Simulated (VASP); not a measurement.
VASP inputs for InBi (zincblende)

INCAR

```
NBANDS = 21
NSW = 40
LASPH = .TRUE.
LWAVE = .FALSE.
ISMEAR = -1
LREAL = .FALSE.
EDIFFG = -5E-3
NELM = 120
ENCUT = 600
EDIFF = 1E-7
SIGMA = 0.02
PREC = Accurate
GGA = PS
ISIF = 3
LCHARG = .FALSE.
IBRION = 2
```

KPOINTS

```
KPOINTS created by Atomic Simulation Environment
0
Gamma
6 6 6
0 0 0
```

POSCAR

```
In Bi
 1.0000000000000000
     0.0000000000000000    3.4279789318266527    3.4279789318266527
     3.4279789318266527    0.0000000000000000    3.4279789318266527
     3.4279789318266527    3.4279789318266527    0.0000000000000000
 In  Bi
   1   1
Cartesian
  0.0000000000000000  0.0000000000000000  0.0000000000000000
  1.7139894659133261  1.7139894659133261  1.7139894659133261
```

VASP ran with the recommended PBE PAW datasets (28 valence electrons in the cell).

**Question.** Predict the results.

**Answer.** relaxed cell vector lengths 4.755, 4.755, 4.755 Å; relaxed cell volume 76.01 Å³.
